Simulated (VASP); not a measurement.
Data:

```
LiBr
1.0
    0.00000     2.70717     2.70717
    2.70717     0.00000     2.70717
    2.70717     2.70717     0.00000
Li Br
1 1
Direct
  0.00000   0.00000   0.00000
  0.50000   0.50000   0.50000
```

Computed with PBEsol GGA with spin-orbit coupling, VASP's PBE PAW potentials (set 64) (plane waves; VASP). Numerical set-up: 520 eV cut-off, 8×8×8 Γ-centred mesh, Gaussian smearing of 0.050 eV, potentials Li_sv Br.

### Question
The job: LiBr (rock salt), 2 atoms, PBEsol+SOC, static run, 520 eV, 8×8×8 Γ-centred mesh, then bands along the high-symmetry lines Γ–X–U, K–Γ–L–W–X with 8 points per line. Roughly how much core time does it take on a busy server core?

### Answer
About 70 core-seconds (one run on a shared machine, a rough figure). It had 29 irreducible k-points, 18 bands, up to 2180 plane waves and 12 electronic steps.

The compound is LiBr in the rock salt structure. It was relaxed first.
